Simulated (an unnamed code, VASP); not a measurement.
# Pt (Pt wire along [100], 4 atoms a period) in two plane-wave programs

Aim: how closely do two programs agree when they are given the same cell, functional and k mesh? Of the first pair: The structure shown is the start of the unnamed-code relaxation below; VASP solves that cell, so the two are compared at the walk's first step.

Main program and level: unnamed code; plane waves, with VASP 6.6.1 beside it; PBE.

**1. Starting point**

The cell holds 4 atoms: 4 Pt. Its edges and angles: a = 8.785 Å, b = 8.785 Å, c = 3.970 Å, α = 90.0°, β = 90.0°, γ = 90.0°. Vacuum lies along a and b. The structure's axis is c.

Coordinates:

```cif
data_structure
_symmetry_space_group_name_H-M 'P 1'
_symmetry_Int_Tables_number 1
_cell_length_a 8.7850
_cell_length_b 8.7850
_cell_length_c 3.9700
_cell_angle_alpha 90.000
_cell_angle_beta 90.000
_cell_angle_gamma 90.000
_cell_volume 306.39
loop_
_atom_site_label
_atom_site_type_symbol
_atom_site_fract_x
_atom_site_fract_y
_atom_site_fract_z
_atom_site_occupancy
Pt1 Pt 0.38702 0.38702 0.00000 1
Pt2 Pt 0.61298 0.61298 0.00000 1
Pt3 Pt 0.38702 0.61298 0.50000 1
Pt4 Pt 0.61298 0.38702 0.50000 1
```

**2. The unnamed code: relaxation, PBE**

The unnamed code runs on its PAW soft_1 files.

The two programs are compared at the cell with which this relaxation starts, whose forces are those of its first step.

input.yaml

```yaml
crystal:
  lattice:
    - [8.785, 0.0, 0.0]
    - [0.0, 8.785, 0.0]
    - [0.0, 0.0, 3.97]
  atoms:
    - { symbol: Pt, position: [0.387023335, 0.387023335, 0.0] }
    - { symbol: Pt, position: [0.612976665, 0.612976665, 0.0] }
    - { symbol: Pt, position: [0.387023335, 0.612976665, 0.5] }
    - { symbol: Pt, position: [0.612976665, 0.387023335, 0.5] }
kpoints:
  mp_grid: { grid: [1, 1, 21] }
scf:
  occupations: { method: fermi_dirac, width: 0.05 }
hamiltonian:
  xc: pbe
  pseudopotentials: { kind: paw, paw: { folder: soft_1 } }
relax:
  cell: { fix: [a, b, alpha, beta, gamma] }
  max_steps: 45
  f_tol: 0.03
```

On the command line:

```console
> dft run input.yaml --threads 4 --pin off --max-ram 16384MiB --backend cpu --events-out ev --progress --plain --runs-dir out
```

Numbers of over 12 decimals in the logs are rounded to 6 here.

The program printed:

```text
Engine: dft, aarch64-unknown-linux-gnu
Pseudopotentials: kind: paw
Pseudopotential: Pt, paw, valence charge 18, recommended cutoff 420 eV (normal), soft_1/Pt.paw
Functional definition: PBE
  parameter kappa = 0.804
  parameter beta = 0.066725
  exchange = pbe_x(kappa = kappa, mu = beta*pi^2/3)
  correlation = pbe_c(beta = beta)
Crystal: 4 atoms, lattice volume = 306.390 Å³
Basis set: ecut = 420 eV, 6013 PW (Γ), exchange–correlation on 120×120×54 points (8 copies of the dense FFT grid, shifted against one another)
Bands: 44, of which v1, the nominal top of the filled ones, is band 36 counted from 1 (35 counted from 0)
Symmetry: 16 space group operations
Space group: P42/mcm (ITA 132), of the structure as read, at distance tolerance 6.7e-5 Å
k-points: 11 of 21
Non-local potential: Pt, projectors of the file, l = 0: 3, l = 1: 2, l = 2: 2, l = 3: 1
PAW form: soft (Blöchl's): semilocal exchange-correlation on the pseudo side does not see the compensation charge
PAW one-centre angular grid: Pt, 590 points (default); XC on 64 Gauss nodes
Initial density: superposition of atomic densities (neutral atoms: chi_scale 0, normalization atom)
Initial wavefunctions: pseudopotential atomic-orbital guess
Functional: x = pbe(κ = 0.804, μ = 0.219515), c = pbe(β = 0.066725)
SCF iter   1: F=—  HF=-50091.225538 eV  |F-HF|=—  |Δ(HF+E_count)|=         —  Δρ=2.53e-2  dr2=3.27e0  ethr=3.10e-3  ⟨swp⟩=6.5  Hψ=1864  notcnv=0  defer=2
preconditioner: auto → LDOS  [metal: Δε(μ)=0.008 eV  Ē_g=4.694 eV  σ=0.050 eV  W_gap=0.04  n_scr=50 (ndim 8)  ℏωp=13.4 eV  f_vac=0.613  D(μ)=13.73/eV (n_scr^D=118)  β→1.0]
SCF iter   2: F=—  HF=-50091.764828 eV  |F-HF|=—  |Δ(HF+E_count)|=   5.39e-1  Δρ=2.88e-2  dr2=5.88e0  ethr=3.10e-3  ⟨swp⟩=3.1  Hψ=1271  notcnv=0  defer=14
SCF iter   3: F=—  HF=-50090.350778 eV  |F-HF|=—  |Δ(HF+E_count)|=    1.41e0  Δρ=5.22e-3  dr2=1.15e-1  ethr=3.10e-3  ⟨swp⟩=2.3  Hψ=869  notcnv=0  defer=14
SCF iter   4: F=—  HF=-50090.327183 eV  |F-HF|=—  |Δ(HF+E_count)|=   2.36e-2  Δρ=2.40e-3  dr2=1.15e-2  ethr=1.59e-4  ⟨swp⟩=2.0  Hψ=846  notcnv=0  defer=14
SCF iter   5: F=—  HF=-50090.326154 eV  |F-HF|=—  |Δ(HF+E_count)|=   1.03e-3  Δρ=4.79e-4  dr2=7.83e-4  ethr=1.60e-5  ⟨swp⟩=2.2  Hψ=822  notcnv=0  defer=14
SCF iter   6: F=—  HF=-50090.326440 eV  |F-HF|=—  |Δ(HF+E_count)|=   2.86e-4  Δρ=1.66e-4  dr2=5.04e-5  ethr=1.09e-6  ⟨swp⟩=2.0  Hψ=737  notcnv=0  defer=14
SCF iter   7: F=—  HF=-50090.326524 eV  |F-HF|=—  |Δ(HF+E_count)|=   8.40e-5  Δρ=4.50e-5  dr2=6.47e-6  ethr=7.00e-8  ⟨swp⟩=2.0  Hψ=691  notcnv=0  defer=14
SCF iter   8: F=—  HF=-50090.326525 eV  |F-HF|=—  |Δ(HF+E_count)|=   6.46e-7  Δρ=1.31e-5  dr2=8.11e-7  ethr=8.99e-9  ⟨swp⟩=2.7  Hψ=694  notcnv=0  defer=14
SCF iter   9: F=-50090.326525 eV  HF=-50090.326525 eV  |F-HF|=8.29e-10  |Δ(HF+E_count)|=   2.14e-7  Δρ=2.09e-6  dr2=1.95e-8  ethr=1.39e-10  ⟨swp⟩=3.0  Hψ=1833  notcnv=0
SCF 1 converged in 9 iterations: F = -50090.326525 eV  dr2 = 1.95e-8
  greatest PAW one-centre occupation: 1.000 electrons in one spin orbital (limit 2), on the Pt atom at site 3 (counted from 0), in its partial waves of l = 0
relax step   1: F+E_penalty+E_count = -50090.32652472 eV  Δ(F+E_penalty+E_count) = +0.000e0 eV  max|allowed force component| = 1.511e0 eV/Å  Δτ_max = 0.0000 Å  P = -3.703 GPa  Ω = 306.390 Å³  fix = [a, b, alpha, beta, gamma]  reactions: a -3.216, b -3.216 GPa  (9 SCF iters, dr2 threshold 1.00e-7 eV, accepted)
[...]
relax step   4: F+E_penalty+E_count = -50090.98702416 eV  Δ(F+E_penalty+E_count) = -6.319e-2 eV  max|allowed force component| = 9.250e-2 eV/Å  Δτ_max = 0.0187 Å  P = -0.251 GPa  Ω = 295.439 Å³  energy of the carried Pulay correction = +9.158e-4 eV  fix = [a, b, alpha, beta, gamma]  reactions: a -0.247, b -0.247 GPa  (7 SCF iters, dr2 threshold 4.00e-7 eV, accepted)
[...]
relax step   5: F+E_penalty+E_count = -50090.98846640 eV  Δ(F+E_penalty+E_count) = -1.442e-3 eV  max|allowed force component| = 1.716e-2 eV/Å  Δτ_max = 0.0039 Å  P = +0.007 GPa  Ω = 294.537 Å³  energy of the carried Pulay correction = +9.927e-4 eV  fix = [a, b, alpha, beta, gamma]  reactions: a -0.025, b -0.025 GPa  (6 SCF iters, dr2 threshold 4.00e-7 eV, accepted)
[...]
relax step   6: F+E_penalty+E_count = -50090.98852897 eV  Δ(F+E_penalty+E_count) = -6.257e-5 eV  max|allowed force component| = 2.215e-3 eV/Å  Δτ_max = 0.0001 Å  P = -0.038 GPa  Ω = 294.859 Å³  energy of the carried Pulay correction = +9.652e-4 eV  fix = [a, b, alpha, beta, gamma]  reactions: a -0.064, b -0.064 GPa  (6 SCF iters, dr2 threshold 1.25e-8 eV, accepted)
[...]
relax step   7: F+E_penalty+E_count = -50090.98708452 eV  Δ(F+E_penalty+E_count) = +1.444e-3 eV  max|allowed force component| = 1.728e-3 eV/Å  Δτ_max = 0.0000 Å  P = -0.031 GPa  Ω = 294.859 Å³  fix = [a, b, alpha, beta, gamma]  reactions: a -0.058, b -0.058 GPa  stress off target by 2.22e-2 GPa on what of the cell is left free  SCF on the basis re-selected at this cell (its energy is not comparable with the rows above)  (7 SCF iters)
basis re-selected at this cell: Δ(F+E_penalty+E_count) = +1.444e-3 eV, ΔP = +0.007 GPa vs the last step (what re-selecting the basis moved, of the pressure what is left beyond the Pulay correction that the steps carried, after the strain that the cell walked since its last selection, with what the two solves' SCF thresholds leave and, on support functions, any second-order correction that the steps lacked; it is no m [...]
SCF converged after 7 iterations
Free energy (F): -50090.987085 eV
Harris-Foulkes:  -50090.987085 eV  (|F-HF|=7.28e-12)
Internal energy: -50090.872354 eV  (E = F + TS)
E sigma→0 (E₀):  -50090.929719 eV
Entropy (-TS):   -0.114731 eV (-28.683 meV/atom)
Fermi energy:    0.920505 eV
--- Per-component energies (eV) ---
  E_band       = -2043.797807
  E_kinetic    = 2392.484471
  E_local      = -25669.921296  (includes V_loc(G=0)·N_el)
  E_nonlocal   = 820.634150
  E_hartree    = 11380.152744
  E_xc         = -920.917519
  E_vxc        = -1073.241811  (∫ρ·V_xc dr)
  E_paw        = -37938.122358  (= ΣΔE_a)
  E_vpaw       = -1274.062641  (= ΣTr[D̂ρ^β])
  E_aug_tail   = 0.004441  (compensation charges beyond the density's cutoff)
  E_ewald      = -155.186985
  E_smearing   = -0.114731  (= −TS)
  E_closure    = 0.000000  (closes the sum)
  Σ components = -50090.987085   (vs F -50090.987085, Δ=0.00e0)
--- Forces (eV/Å), atoms counted from 1 ---
  atom   1  Pt     0.00172834     0.00172834     0.00000000
  atom   2  Pt    -0.00172834    -0.00172834     0.00000000
  atom   3  Pt     0.00172834    -0.00172834     0.00000000
  atom   4  Pt    -0.00172834     0.00172834     0.00000000
  max |Σ_I F_I| component: 4.34e-19 eV/Å
--- Stress (GPa, compression-positive) ---
       -0.058096       0.000000       0.000000
        0.000000      -0.058096       0.000000
        0.000000       0.000000       0.022197
  P = ⅓ Tr σ = -0.0313 GPa (-0.313 kbar)
--- Relaxed structure (6 steps of the walk, 6 accepted, 1 SCFs on fresh bases) ---
  F+E_penalty+E_count = -50090.98708452 eV   max|allowed force component| = 1.728e-3 eV/Å   (the final SCF, on the basis selected at the relaxed cell)
  cell:  # Å, volume = 294.8594 Å³
    - [8.785, 0.0, 0.0]
    - [0.0, 8.785, 0.0]
    - [0.0, 0.0, 3.820598]
  atoms:
    - { symbol: Pt, position: [0.394854, 0.394854, 0.0] }
    - { symbol: Pt, position: [0.605146, 0.605146, 0.0] }
    - { symbol: Pt, position: [0.394854, 0.605146, 0.5] }
    - { symbol: Pt, position: [0.605146, 0.394854, 0.5] }
```

Run time: 11 s. Hardware: 4 threads of Arm Neoverse V2, shared host; peak memory 0.64 GiB.

The column dr2 measures how far the density is from self-consistency, as an energy; F and HF (Harris–Foulkes) agree once it is small.

**3. VASP: single point, PBE, start cell, pair 1**

The same cell, functional, mesh and smearing now go to VASP, with its own data sets.

Lines of VASP's logs that name or quote its potential files are left out.

INCAR

```
SYSTEM = Pt
PREC = Accurate
ENCUT = 400
EDIFF = 1E-06
NELM = 120
ISMEAR = -1
SIGMA = 0.05
LREAL = .FALSE.
ALGO = Normal
GGA = PE
NBANDS = 26
LASPH = .TRUE.
LORBIT = 11
LWAVE = .FALSE.
LCHARG = .FALSE.
ISIF = 2
GGA_COMPAT = .FALSE.
```

POSCAR

```
Pt
1.0
    8.7850000000      0.0000000000      0.0000000000
    0.0000000000      8.7850000000      0.0000000000
    0.0000000000      0.0000000000      3.9700000000
Pt
4
Direct
    0.3870233352      0.3870233352      0.0000000000
    0.6129766648      0.6129766648      0.0000000000
    0.3870233352      0.6129766648      0.5000000000
    0.6129766648      0.3870233352      0.5000000000
```

KPOINTS

```
Automatic mesh
0
Gamma
1 1 21
0 0 0
```

PAW data sets: Pt (PBE family, release 64).

On the command line:

```console
> mpirun -np 1 vasp_std
```

The program printed:

```text
[banner, memory and clock lines left out]
running    1 mpi-ranks, on    1 nodes
 distrk:  each k-point on    1 cores,    1 groups
 distr:  one band on    1 cores,    1 groups

 POSCAR found type information on POSCAR Pt
 POSCAR found :  1 types and       4 ions
 LDA part: xc-table for (Slater+PW92), standard interpolation
 POSCAR, INCAR and KPOINTS ok, starting setup
 FFT: planning ... GRIDC
 FFT: planning ... GRID_SOFT
 FFT: planning ... GRID
 WAVECAR not read
 entering main loop
       N       E                     dE             d eps       ncg     rms          rms(c)
DAV:   1     0.220987284448E+03    0.22099E+03   -0.12839E+04   572   0.972E+02
DAV:   2     0.404771173367E+01   -0.21694E+03   -0.20292E+03   824   0.185E+02
DAV:   3    -0.162952071639E+02   -0.20343E+02   -0.19358E+02   726   0.585E+01
DAV:   4    -0.168296852318E+02   -0.53448E+00   -0.52532E+00   616   0.951E+00
DAV:   5    -0.168490899800E+02   -0.19405E-01   -0.19399E-01   780   0.189E+00    0.106E+01
DAV:   7    -0.159211384223E+02    0.78862E-01   -0.39973E-01   644   0.260E+00    0.174E+00
DAV:   8    -0.159125664724E+02    0.85719E-02   -0.15571E-02   582   0.655E-01    0.368E-01
DAV:   9    -0.159113874815E+02    0.11790E-02   -0.21834E-03   694   0.221E-01    0.936E-02
DAV:  10    -0.159121136075E+02   -0.72613E-03   -0.80045E-04   592   0.160E-01    0.686E-02
DAV:  11    -0.159127224319E+02   -0.60882E-03   -0.36084E-04   652   0.885E-02    0.287E-02
DAV:  12    -0.159133596229E+02   -0.63719E-03   -0.11007E-04   604   0.613E-02    0.143E-02
DAV:  13    -0.159134908003E+02   -0.13118E-03   -0.23255E-05   620   0.263E-02    0.526E-03
DAV:  14    -0.159134913693E+02   -0.56897E-06   -0.35297E-06   500   0.101E-02
   1 F= -.15913491E+02 E0= -.15853087E+02  d E =-.120808E+00
```

(Continued in part 2 of 2.)

[Lines on the potential files, build, host, timing and source positions are cut from VASP's logs without a mark.]

[Logs are printed without paths, hosts, clocks, repeated set-up lines and the standing remarks that a program may print on its own settings, such as how far it seeks lower states.]

[Hosts, paths, dates, database ids (printed as entryN), source tags and the programs' standing remarks are cut or masked in the printed files.]

[VASP runs that did not converge can be left out without a line of their own.]
